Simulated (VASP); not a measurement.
Given:

```yaml
crystal:
  lattice:
    - [1.61445, -2.79630, 0.00000]
    - [1.61445, 2.79630, 0.00000]
    - [0.00000, 0.00000, 5.17331]
  atoms:
    - { symbol: Zr, position: [0.34108, 0.67441, 0.25000] }
    - { symbol: Zr, position: [0.66667, 0.33333, 0.75000] }
```

Calculation: PBE GGA, VASP's PBE PAW potentials (set 64) (plane waves; VASP). Settings: 480 eV cut-off, 12×12×8 Γ-centred mesh, first-order Methfessel-Paxton smearing of 0.10 eV, potentials Zr_sv.

Problem. Predict the energy per atom (σ→0), band gap (on the k-mesh) with the smallest direct gap where there is one.

Solution. 
```
Item                                                         Value
------------------------  ----------------------------------------
band gap (on the k-mesh)  none (metal, semimetal or under 0.01 eV)
energy per atom (σ→0)                               -8.519 eV/atom
```

The absolute energy has meaning only against runs of the same code, potentials and settings.

The compound is Zr in the hcp structure. This cell was strained or had an atom moved on purpose.
